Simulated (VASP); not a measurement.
# KZr4S8 in VASP: single point with PBEsol

Aim: the single point of KZr4S8 with PBEsol.

Program: VASP 6.6.1. These are calculated values, not measurements. Logs are shortened: lines on timing, memory, paths and dates and some standing lists are left out, and cuts for length are marked.

**1. The slab as given**

The cell holds a slab with vacuum, 13 atoms: a = 7.360 Å, b = 7.360 Å, c = 13.900 Å, α = 90.00°, β = 90.00°, γ = 120.00°.

The cell was built by a generator and needn't be a form met in nature.

**2. Single point, PBEsol, collinear spin, zero start**

Input file INCAR:

```
SYSTEM = KZr4S8
PREC     = Accurate       ! precision mode
ENCUT    = 520            ! plane-wave cutoff, eV
EDIFF    = 1E-6           ! SCF threshold, eV
ISMEAR   = -1             ! smearing method
SIGMA    = 0.05           ! smearing width, eV
LREAL    = .False.        ! projectors in reciprocal space
LASPH    = .True.         ! aspherical terms in the spheres
NELM     = 150            ! most SCF steps
ALGO     = Normal         ! electronic algorithm
ISIF     = 2              ! what is computed and relaxed
LWAVE    = .False.        ! write WAVECAR
LCHARG   = .False.        ! write CHGCAR
ISPIN    = 2              ! spin polarisation
MAGMOM   = 0 0 0 0 0 0 0 0 0 0 0 0 0 ! initial moments
LORBIT   = 11             ! projections on sites
LMAXMIX  = 4              ! l up to which the mixer works
GGA      = PS             ! functional
NBANDS   = 68             ! bands
```

Input file KPOINTS:

```
regular mesh
0
Gamma
  2 2 1
  0 0 0
```

Input file POSCAR:

```
KZr4S8
1.0
    7.3600000000      0.0000000000      0.0000000000
   -3.6800000000      6.3739470000      0.0000000000
    0.0000000000      0.0000000000     13.9000000000
Zr S K
4 8 1
Direct
    0.0047174651      0.0028832998      0.1716046763
    0.0065483902      0.5038342804      0.1792617266
    0.5037537308      0.0009734941      0.1786378417
    0.5039892658      0.5033532598      0.1788676978
    0.3354518740      0.1680148894      0.2836134532
    0.1729830529      0.3394731710      0.0740712950
    0.3384461256      0.6697590990      0.2850287050
    0.1728380050      0.8340651405      0.0739205755
    0.8393665756      0.1677364120      0.2836133813
    0.6718541390      0.3365639846      0.0773965468
    0.8397854431      0.6730051254      0.2838076259
    0.6682126130      0.8343899000      0.0738653237
    0.0052140995      1.0054252098      0.4412028777
```

Potentials or basis: VASP PAW PBE potentials, release 64 (Zr_sv, S, K_sv).

On the command line:

```bash
cat potpaw_PBE.64/Zr_sv/POTCAR potpaw_PBE.64/S/POTCAR potpaw_PBE.64/K_sv/POTCAR > POTCAR
mpirun -np 1 vasp_std > vasp.out
```

OUTCAR:

```text
SYSTEM = KZr4S8
   PREC = Accurate
   ENCUT = 520
   EDIFF = 1E-6
   ISMEAR = -1
   LREAL = .False.
   LASPH = .True.
   NELM = 150
   ISIF = 2
   ISPIN = 2
   LORBIT = 11
   GGA = PS

 ion  position               nearest neighbor table
   1  0.005  0.003  0.172-   6 2.54  12 2.54   8 2.54  11 2.62   9 2.62   5 2.62   4 3.68   3 3.68
                             2 3.68   3 3.68   2 3.68   4 3.68  13 3.75
   2  0.007  0.504  0.179-  10 2.56   8 2.56   6 2.57   7 2.58   9 2.59  11 2.59   3 3.66   4 3.66
                             1 3.68   1 3.68   4 3.70   3 3.70
   3  0.504  0.001  0.179-  10 2.56   8 2.56  12 2.56   7 2.58   5 2.59   9 2.59   2 3.66   4 3.66
                             1 3.68   1 3.68   4 3.70   2 3.70
   4  0.504  0.503  0.179-  10 2.56   6 2.56  12 2.57   7 2.58   5 2.59  11 2.59   2 3.66   3 3.66
                             1 3.68   1 3.68   3 3.70   2 3.70
   5  0.335  0.168  0.284-   4 2.59   3 2.59   1 2.62  13 3.04
   6  0.173  0.339  0.074-   1 2.54   4 2.56   2 2.57
   7  0.338  0.670  0.285-   2 2.58   3 2.58   4 2.58
   8  0.173  0.834  0.074-   1 2.54   3 2.56   2 2.56
   9  0.839  0.168  0.284-   2 2.59   3 2.59   1 2.62  13 3.03
  10  0.672  0.337  0.077-   4 2.56   3 2.56   2 2.56
  11  0.840  0.673  0.284-   2 2.59   4 2.59   1 2.62  13 3.05
  12  0.668  0.834  0.074-   1 2.54   3 2.56   4 2.57
  13  0.005  0.005  0.441-   9 3.03   5 3.04  11 3.05   1 3.75

  LATTYP: Found a hexagonal cell.
 ALAT       =     7.3600000000
 C/A-ratio  =     1.8885869565

  Lattice vectors:

 A1 = (   7.3600000000,   0.0000000000,   0.0000000000)
 A2 = (  -3.6800000000,   6.3739470000,   0.0000000000)
 A3 = (   0.0000000000,   0.0000000000,  13.9000000000)

Analysis of symmetry for initial positions (statically):
=====================================================================
 Subroutine PRICEL returns:
 Original cell was already a primitive cell.

 Routine SETGRP: Setting up the symmetry group for a
 hexagonal supercell.

 Subroutine GETGRP returns: Found  1 space group operations
 (whereof  1 operations were pure point group operations)
 out of a pool of 24 trial point group operations.

The static configuration has the point symmetry C_1 .

Analysis of symmetry for dynamics (positions and initial velocities):
=====================================================================
 Subroutine PRICEL returns:
 Original cell was already a primitive cell.

 Routine SETGRP: Setting up the symmetry group for a
 hexagonal supercell.

 Subroutine GETGRP returns: Found  1 space group operations
 (whereof  1 operations were pure point group operations)
 out of a pool of 24 trial point group operations.

The dynamic configuration has the point symmetry C_1 .

Analysis of structural, dynamic, and magnetic symmetry:
=====================================================================
 Subroutine PRICEL returns:
 Original cell was already a primitive cell.

 Routine SETGRP: Setting up the symmetry group for a
 hexagonal supercell.

 Subroutine GETGRP returns: Found  1 space group operations
 (whereof  1 operations were pure point group operations)
 out of a pool of 24 trial point group operations.

The overall configuration has the point symmetry C_1 .

 Subroutine INISYM returns: Found  1 space group operations
 (whereof  1 operations are pure point group operations),
 and found     1 'primitive' translations

----------------------------------------------------------------------------------------

                                     Primitive cell

  volume of cell :     652.0803

  direct lattice vectors                    reciprocal lattice vectors
     7.360000000  0.000000000  0.000000000     0.135869565  0.078444330  0.000000000
    -3.680000000  6.373947000  0.000000000     0.000000000  0.156888659  0.000000000
     0.000000000  0.000000000 13.900000000     0.000000000  0.000000000  0.071942446

  length of vectors
     7.360000000  7.360000024 13.900000000     0.156888660  0.156888659  0.071942446

  position of ions in fractional coordinates (direct lattice)
     0.004717465  0.002883300  0.171604676
     0.006548390  0.503834280  0.179261727
[... 79 lines left out ...]
   LREAL  =      F    real-space projection
   EDIFFG = 0.1E-04   stopping-criterion for IOM
   NSW    =      0    number of steps for IOM
   IBRION =     -1    ionic relax: 0-MD 1-quasi-New 2-CG
   NFREE  =      0    steps in history (QN), initial steepest desc. (CG)
   ISIF   =      2    stress and relaxation
   ISYM   =      2    0-nonsym 1-usesym 2-fastsym
   POTIM  = 0.5000    time-step for ionic-motion
   TEBEG  =    0.0;   TEEND  =   0.0 temperature during run
   PSTRESS=    0.0 pullay stress
   NELECT =     105.0000    total number of electrons
   NUPDOWN=      -1.0000    fix difference up-down
   EMIN   =  10.00;   EMAX   =-10.00  energy-range for DOS
   EFERMI =   0.00;   METHOD = LEGACY
   ISMEAR =    -1;   SIGMA  =   0.05  broadening in eV -4-tet -1-fermi 0-gaus
   EFERMI_NEDOS =   21; number of points for ismear=-14 and -15
   IALGO  =     38    algorithm
   IMIX   =      4    mixing-type and parameters
     AMIX     =   0.40;   BMIX     =  1.00
     AMIX_MAG =   1.60;   BMIX_MAG =  1.00
  volume/ion in A,a.u.               =      50.16       338.50
  Fermi-wavevector in a.u.,A,eV,Ry     =   0.890644  1.683073 10.792782  0.793247
  Thomas-Fermi vector in A             =   2.012362
   LORBIT       =     11    0 simple, 1 ext, 2 COOP (PROOUT), +10 PAW based schemes
   GGA     = PS    functional components
   LHFCALC =     F    Hartree Fock is set to
   AEXX    =    0.0000 exact exchange contribution
   IVDW    =     0    specifies the selected vdW correction
   LEPSILON=     F    determine dielectric tensor
   LRPA    =     F    only Hartree local field effects (RPA)
 spin polarized calculation
  energy-cutoff  :      520.00
  volume of cell :      652.08
 maximum number of plane-waves:     17553
 NGX is ok and might be reduce to    56
   NGX = 27   NGY = 27   NGZ = 51

 number of electron     104.9999998 magnetization      -0.0000025

 number of electron     104.9999998 magnetization       0.0000002

 Free energy of the ion-electron system (eV)
  ---------------------------------------------------
  ext. energy  EPLUGINS =         0.00000000
  ---------------------------------------------------
  free energy    TOTEN  =       -92.73356008 eV

  energy without entropy =      -92.68425280  energy(sigma->0) =      -92.70890644

 E-fermi :   0.5665     XC(G=0):  -5.0659

 val. band max:        0.5369829320   @ k =   0.0000   0.0000   0.0000
 cond. band min:       0.8827052392   @ k =   0.0000   0.5000   0.0000
 fundamental gap:      0.3457223072
 Fermi energy:         0.5664511975

 spin component 1

 k-point     1 :       0.0000    0.0000    0.0000
  band No.  band energies     occupation
      1     -49.1834      1.00000
      2     -49.1668      1.00000
      3     -49.1664      1.00000
      4     -49.1580      1.00000
      5     -30.8612      1.00000
      6     -27.4085      1.00000
[... 257 lines left out ...]
     63       2.9750      0.00000
     64       2.9841      0.00000
 Fermi energy:         0.5664511975

 spin component 2

 k-point     1 :       0.0000    0.0000    0.0000
  band No.  band energies     occupation
      1     -49.1834      1.00000
      2     -49.1668      1.00000
      3     -49.1664      1.00000
      4     -49.1580      1.00000
      5     -30.8612      1.00000
      6     -27.4085      1.00000
[... 257 lines left out ...]
     63       2.9750      0.00000
     64       2.9841      0.00000
 [bands above 64 left out]

------------------------ aborting loop because EDIFF is reached ----------------------------------------

  FORCE on cell =-STRESS in cart. coord.  units (eV):
  Direction    XX          YY          ZZ          XY          YZ          ZX
  --------------------------------------------------------------------------------------
  -------------------------------------------------------------------------------------
  Total       -4.1269421     -4.1182589     -0.3156390     -0.0081419     -0.0534051      0.0056892
  in kB      -10.1399986    -10.1186638     -0.7755327     -0.0200049     -0.1312177      0.0139786
  external PRESSURE =      -7.0113984 kB  Pullay stress =       0.0000000 kB

 VOLUME and BASIS-vectors are now :
 -----------------------------------------------------------------------------
  energy-cutoff  :      520.00
  volume of cell :      652.08
      direct lattice vectors                 reciprocal lattice vectors
     7.360000000  0.000000000  0.000000000     0.135869565  0.078444330  0.000000000
    -3.680000000  6.373947000  0.000000000     0.000000000  0.156888659  0.000000000
     0.000000000  0.000000000 13.900000000     0.000000000  0.000000000  0.071942446

 POSITION                                       TOTAL-FORCE (eV/Angst)
 -----------------------------------------------------------------------------------
      0.02411      0.01838      2.38531         0.005439     -0.003755     -0.004057
     -1.80591      3.21141      2.49174        -0.002574     -0.004206     -0.001576
      3.70405      0.00620      2.48307         0.004034      0.007601      0.006002
      1.85702      3.20835      2.48626        -0.001059      0.009229      0.009271
      1.85063      1.07092      3.94223        -0.004830     -0.001452      0.011574
      0.02389      2.16378      1.02959         0.001516      0.006476     -0.019403
      0.02625      4.26901      3.96190         0.000618     -0.002622      0.018291
     -1.79727      5.31629      1.02750        -0.001879      0.008561     -0.016661
      5.56047      1.06914      3.94223        -0.006801      0.006623      0.010708
      3.70629      2.14524      1.07581         0.000182     -0.008517     -0.019972
      3.70416      4.28970      3.94493        -0.000448     -0.010056      0.011253
      1.84749      5.31836      1.02673        -0.000314      0.000760     -0.018196
      0.01841      0.03458      6.13272         0.006117     -0.008643      0.012765
 -----------------------------------------------------------------------------------
    total drift:                               -0.000027      0.000023      0.000243

  FREE ENERGIE OF THE ION-ELECTRON SYSTEM (eV)
  ---------------------------------------------------
  free  energy   TOTEN  =       -92.7335600818 eV

  energy  without entropy=      -92.6842527978  energy(sigma->0) =      -92.70890644

 total charge

# of ion       s       p       d       tot
------------------------------------------
    1        2.171   6.015   1.471   9.657
    2        2.170   6.016   1.462   9.648
    3        2.170   6.016   1.462   9.648
    4        2.170   6.016   1.462   9.648
    5        1.325   2.424   0.000   3.748
    6        1.335   2.404   0.000   3.738
    7        1.331   2.407   0.000   3.737
    8        1.335   2.403   0.000   3.738
    9        1.325   2.424   0.000   3.749
   10        1.335   2.403   0.000   3.738
   11        1.325   2.423   0.000   3.748
   12        1.335   2.403   0.000   3.738
   13        1.956   5.564   0.032   7.552
--------------------------------------------------
tot         21.282  48.918   5.889  76.090

 magnetization (x)

# of ion       s       p       d       tot
------------------------------------------
    1        0.000  -0.000  -0.000  -0.000
    2       -0.000   0.000  -0.000  -0.000
    3        0.000  -0.000   0.000   0.000
    4       -0.000   0.000   0.000   0.000
    5       -0.000  -0.000   0.000  -0.000
    6       -0.000   0.000   0.000   0.000
    7        0.000  -0.000   0.000   0.000
    8       -0.000  -0.000   0.000  -0.000
    9        0.000  -0.000   0.000  -0.000
   10       -0.000   0.000   0.000   0.000
   11        0.000   0.000   0.000   0.000
   12       -0.000  -0.000   0.000  -0.000
   13       -0.000   0.000  -0.000  -0.000
--------------------------------------------------
tot          0.000  -0.000   0.000   0.000
```

Run time: 11 min. Hardware: 1 thread of Intel Xeon Platinum 8488C (Sapphire Rapids), shared host; peak memory 1.1 GiB.

What came out:

```yaml
Free_energy: -92.7336 eV
Largest_force: 0.022 eV/Å
Band_gap_on_the_k_mesh: none (metal or under the smearing width)
Net_moment: 0.00 μB per cell
Valence_electrons_inside_the_program's_atomic_spheres: Zr 9.66, 9.65; S 3.75, 3.74; K 7.55
```

Forces on the atoms (eV/Å):
```
Zr   0.005 -0.004 -0.004
Zr  -0.003 -0.004 -0.002
Zr   0.004  0.008  0.006
Zr  -0.001  0.009  0.009
S   -0.005 -0.001  0.012
S    0.002  0.006 -0.019
S    0.001 -0.003  0.018
S   -0.002  0.009 -0.017
S   -0.007  0.007  0.011
S    0.000 -0.009 -0.020
S    0.000 -0.010  0.011
S    0.000  0.001 -0.018
K    0.006 -0.009  0.013
```

Caveat: the k mesh is coarse (spacing up to 0.49 Å⁻¹), so the values aren't converged; the PAW data sets were made with another functional, which shifts forces and pressure a little.
